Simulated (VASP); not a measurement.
These are PBE GGA with D3 dispersion (zero damping), VASP's PBE PAW potentials (set 64) (plane waves; VASP) values and carry that method's errors.

VASP input:

POSCAR:
```
Mg2Si
1
    0.0000000000     3.1409424294     3.1409424294
    3.1409424294    -0.0000000000     3.1409424294
    3.1409424294     3.1409424294     0.0000000000
Mg Si
2 1
Direct
  0.2500000000   0.2500000000   0.2500000000
  0.7500000000   0.7500000000   0.7500000000
  0.0000000000   1.0000000000   0.0000000000
```

INCAR:
```
ISMEAR = 0   # Gaussian
LCHARG = .FALSE.
LREAL = .FALSE.
EDIFFG = -0.02   # ionic stop
LASPH = .TRUE.
ENCUT = 520   # plane-wave cut-off (eV)
NSW = 60   # most ionic steps
ISIF = 3   # ions, shape and volume
EDIFF = 1E-6   # SCF stop (eV)
SYSTEM = Mg2Si
NELM = 100   # most electronic steps
IVDW = 11   # D3, zero damping
SIGMA = 0.05   # width (eV)
PREC = Accurate
GGA = PE
LWAVE = .FALSE.
IBRION = 2   # conjugate gradients
ALGO = Normal
```

KPOINTS:
```
Automatic mesh
0
Gamma
6 6 6
0 0 0
```

POTCAR, in this order: Mg Si (PBE.64 set). Program: vasp_std.

What does the run give for the energy per atom (σ→0), dispersion energy, band gap (on the k-mesh)?

* **energy per atom (σ→0)**: -3.181 eV/atom
* **dispersion energy**: -63.9 kJ/mol
* **band gap (on the k-mesh)**: 0.16 eV

File OSZICAR:
```
...
DAV:   7    -0.888059844045E+01    0.71975E-01   -0.41109E-01   328   0.290E+00    0.942E-01
DAV:   8    -0.888056844675E+01    0.29994E-04   -0.10716E-02   280   0.769E-01    0.228E-01
DAV:   9    -0.888056377384E+01    0.46729E-05   -0.15274E-04   360   0.940E-02    0.160E-01
DAV:  10    -0.888064313861E+01   -0.79365E-04   -0.19072E-04   288   0.817E-02    0.687E-02
DAV:  11    -0.888063775674E+01    0.53819E-05   -0.83091E-06   328   0.156E-02    0.351E-02
DAV:  12    -0.888063621435E+01    0.15424E-05   -0.10468E-05   304   0.155E-02    0.441E-03
DAV:  13    -0.888063630863E+01   -0.94276E-07   -0.31387E-07   192   0.376E-03
   1 F= -.95426185E+01 E0= -.95425887E+01  d E =-.954262E+01
```

The compound is Mg2Si in the antifluorite structure. It was relaxed first. The start is the result of an earlier pass.
